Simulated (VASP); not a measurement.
These are PBEsol GGA, VASP's PBE PAW potentials (set 64) (plane waves; VASP) values and carry that method's errors.

VASP ran on this input.

**KPOINTS**
```
Automatic mesh
0
Gamma
9 9 9
0 0 0
```

File POSCAR:
```
MgSe
1.0
  0.0000000000   2.7241458014   2.7241458014
  2.7241458014   0.0000000000   2.7241458014
  2.7241458014   2.7241458014   0.0000000000
Mg Se
1 1
Direct
  0.0000000000   0.0000000000   0.0000000000
  0.5000000000   0.5000000000   0.5000000000
```

INCAR:
```
ALGO = Normal
EDIFF = 1E-7
ENCUT = 520
GGA = PS
ISIF = 2
ISMEAR = -5
LASPH = .True.
LCHARG = .True.
LMAXMIX = 4
LORBIT = 11
LREAL = .False.
LWAVE = .False.
NEDOS = 601
NELM = 100
PREC = Accurate
SYSTEM = MgSe
```

POTCAR, in this order: Mg Se (PBE.64 set). Program: vasp_std.

The resulting files:

### OUTCAR
```
 ion  position               nearest neighbor table
   1  0.000  0.000  0.000-   2 2.72   2 2.72   2 2.72   2 2.72   2 2.72   2 2.72
   2  0.500  0.500  0.500-   1 2.72   1 2.72   1 2.72   1 2.72   1 2.72   1 2.72
  LATTYP: Found a face centered cubic cell.
 ALAT       =     5.4482916028
 Subroutine PRICEL returns:
 Original cell was already a primitive cell.
 Subroutine GETGRP returns: Found 48 space group operations
The static configuration has the point symmetry O_h .
The dynamic configuration has the point symmetry O_h .
 Subroutine INISYM returns: Found 48 space group operations
 Subroutine IBZKPT returns following result:
 Found     35 irreducible k-points:

 Following reciprocal coordinates:
            Coordinates               Weight
  0.000000  0.000000  0.000000      1.000000
  0.111111  0.000000  0.000000      8.000000
  0.222222  0.000000  0.000000      8.000000
  0.333333  0.000000  0.000000      8.000000
  0.444444  0.000000  0.000000      8.000000
  0.111111  0.111111  0.000000      6.000000
  0.222222  0.111111  0.000000     24.000000
  0.333333  0.111111  0.000000     24.000000
  0.444444  0.111111  0.000000     24.000000
...
```

OSZICAR:
```
       N       E                     dE             d eps       ncg     rms          rms(c)
DAV:   1     0.235516785646E+02    0.23552E+02   -0.35196E+03   584   0.797E+02
DAV:   2    -0.736103831537E+01   -0.30913E+02   -0.30182E+02   720   0.999E+01
DAV:   3    -0.840241911554E+01   -0.10414E+01   -0.10414E+01   656   0.254E+01
DAV:   4    -0.840629054708E+01   -0.38714E-02   -0.38714E-02   896   0.181E+00
DAV:   5    -0.840629329141E+01   -0.27443E-05   -0.27443E-05   688   0.397E-02    0.292E+00
DAV:   6    -0.815466754342E+01    0.25163E+00   -0.51645E-01   600   0.332E+00    0.184E+00
DAV:   7    -0.810874807116E+01    0.45919E-01   -0.21100E-01   720   0.223E+00    0.880E-01
DAV:   8    -0.810644370039E+01    0.23044E-02   -0.71949E-03   640   0.591E-01    0.195E-01
DAV:   9    -0.810640804691E+01    0.35653E-04   -0.11913E-04   744   0.805E-02    0.118E-01
DAV:  10    -0.810640559761E+01    0.24493E-05   -0.99915E-05   680   0.509E-02    0.209E-02
DAV:  11    -0.810640398885E+01    0.16088E-05   -0.68772E-06   664   0.145E-02    0.621E-03
DAV:  12    -0.810640401279E+01   -0.23935E-07   -0.36605E-07   728   0.393E-03
   1 F= -.81064040E+01 E0= -.81064040E+01  d E =0.000000E+00
```

OUTCAR:
```
------------------------ aborting loop because EDIFF is reached ----------------------------------------
  FORCE on cell =-STRESS in cart. coord.  units (eV):
  Direction    XX          YY          ZZ          XY          YZ          ZX
  --------------------------------------------------------------------------------------
  Total       -0.0006826     -0.0006826     -0.0006826      0.0000000     -0.0000000      0.0000000
  in kB       -0.0270503     -0.0270503     -0.0270503      0.0000000     -0.0000000      0.0000000
  external PRESSURE =      -0.0270503 kB  Pullay stress =       0.0000000 kB
  volume of cell :       40.43
      direct lattice vectors                 reciprocal lattice vectors
     0.000000000  2.724145801  2.724145801    -0.183543774  0.183543774  0.183543774
     2.724145801  0.000000000  2.724145801     0.183543774 -0.183543774  0.183543774
     2.724145801  2.724145801  0.000000000     0.183543774  0.183543774 -0.183543774
 POSITION                                       TOTAL-FORCE (eV/Angst)
 -----------------------------------------------------------------------------------
      0.00000      0.00000      0.00000        -0.000000     -0.000000     -0.000000
      2.72415      2.72415      2.72415         0.000000      0.000000      0.000000
 -----------------------------------------------------------------------------------
    total drift:                               -0.000000     -0.000000      0.000000
  FREE ENERGIE OF THE ION-ELECTRON SYSTEM (eV)
  ---------------------------------------------------
  free  energy   TOTEN  =        -8.1064040128 eV

  energy  without entropy=       -8.1064040128  energy(sigma->0) =       -8.10640401

 total charge

# of ion       s       p       d       tot
------------------------------------------
    1        0.142   0.123   0.034   0.298
    2        1.436   2.493   0.012   3.942
--------------------------------------------------
tot          1.578   2.616   0.046   4.240
```
(Selected blocks of OUTCAR.)

The compound is MgSe in the rock salt structure. It was relaxed first.
